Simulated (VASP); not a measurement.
Here is the system:

```
CELL_PARAMETERS angstrom
      3.24963     0.00000     0.00000
      0.00000     3.24963     0.00000
      0.00000     0.00000    24.24267
ATOMIC_POSITIONS crystal
  Zr 0.00000 0.50000 0.35782
  Zr 0.50000 0.00000 0.45261
  Zr 0.00000 0.50000 0.54739
  Zr 0.50000 0.00000 0.64218
  N  0.00000 0.50000 0.45261
  N  0.50000 0.00000 0.35782
  N  0.00000 0.50000 0.64218
  N  0.50000 0.00000 0.54739
```

The numbers are results of PBE GGA, VASP's PBE PAW potentials (set 64) (plane waves; VASP), not measurements. Settings: PREC = Normal, EDIFF = 1E-5, 450 eV cut-off, 9×9×1 Γ-centred mesh, first-order Methfessel-Paxton smearing of 0.10 eV, potentials Zr_sv N.

### Question
The ions are relaxed. What does this cell relax into?

### Answer

```
CELL_PARAMETERS angstrom
      3.24963     0.00000     0.00000
      0.00000     3.24963     0.00000
      0.00000     0.00000    24.24267
ATOMIC_POSITIONS crystal
  Zr 0.00000 0.50000 0.36235
  Zr 0.50000 0.00000 0.45407
  Zr 0.00000 0.50000 0.54593
  Zr 0.50000 0.00000 0.63765
  N  0.00000 0.50000 0.45084
  N  0.50000 0.00000 0.35601
  N  0.00000 0.50000 0.64399
  N  0.50000 0.00000 0.54916
```

### Question
How much energy does the relaxation gain?

### Answer
The energy (σ→0) changes by -32.0 meV/atom, in 10 ionic steps.

The cell is a thin slab with vacuum, built from ZrN (rock salt): (100) face.
